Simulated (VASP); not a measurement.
Input:

```xyz
4
Lattice="3.7138 0.0000 0.0000 0.0000 3.7138 0.0000 0.0000 0.0000 3.7138" Properties=species:S:1:pos:R:3 pbc="T T T"
Cu     0.0000     1.8569     1.8569
Cu     1.8569     0.0000     1.8569
Cu     1.8569     1.8569     0.0000
Au     0.0000     0.0000     0.0000
```

Level of theory: PBEsol GGA, VASP's PBE PAW potentials (set 64) (plane waves; VASP 6.6.1). Run with 480 eV cut-off, 8×8×8 Γ-centred mesh, first-order Methfessel-Paxton smearing of 0.10 eV, potentials Cu Au.

Each row applies one change to this cell, which was relaxed at other settings and keeps the small stress of the first row; at a fixed cut-off the stress holds a Pulay part, so it need not integrate to ΔE exactly. Stress is in GPa, positive when the cell is compressed.

```json
[
 {"change": "none", "ΔE (meV/atom)": "0.0", "σxx": "0.44", "σyy": "0.44", "σzz": "0.44", "largest shear component, with its sign (GPa)": "0.00"},
 {"change": "isotropic strain of +4.0 %", "ΔE (meV/atom)": "76.1", "σxx": "-14.39", "σyy": "-14.39", "σzz": "-14.39", "largest shear component, with its sign (GPa)": "0.00"},
 {"change": "isotropic strain of +1.5 %", "ΔE (meV/atom)": "10.2", "σxx": "-6.35", "σyy": "-6.35", "σzz": "-6.35", "largest shear component, with its sign (GPa)": "0.00"},
 {"change": "isotropic strain of +3.0 %", "ΔE (meV/atom)": "[?]", "σxx": "[?]", "σyy": "[?]", "σzz": "[?]", "largest shear component, with its sign (GPa)": "[?]"},
 {"change": "uniaxial strain of -2.0 % along x", "ΔE (meV/atom)": "[?]", "σxx": "[?]", "σyy": "[?]", "σzz": "[?]", "largest shear component, with its sign (GPa)": "[?]"},
 {"change": "biaxial strain of -1.5 % in the xz plane", "ΔE (meV/atom)": "8.0", "σxx": "5.92", "σyy": "5.63", "σzz": "5.92", "largest shear component, with its sign (GPa)": "0.00"}
]
```

Task: Fill in the missing entries.

Result: 
- isotropic strain of +3.0 %, ΔE (meV/atom): 43.3
- isotropic strain of +3.0 %, σxx: -11.60
- isotropic strain of +3.0 %, σyy: -11.60
- isotropic strain of +3.0 %, σzz: -11.60
- isotropic strain of +3.0 %, largest shear component, with its sign (GPa): 0.00
- uniaxial strain of -2.0 % along x, ΔE (meV/atom): 4.2
- uniaxial strain of -2.0 % along x, σxx: 4.36
- uniaxial strain of -2.0 % along x, σyy: 3.61
- uniaxial strain of -2.0 % along x, σzz: 3.61
- uniaxial strain of -2.0 % along x, largest shear component, with its sign (GPa): 0.00

Failed runs are left out, and for metals the shear rows, which the mesh's noise covers. The same noise can be as large as the small differences between σxx and σyy in the uniaxial and biaxial rows, so these don't give a reliable C11 − C12.

The compound is Cu3Au in the L1_2 structure.
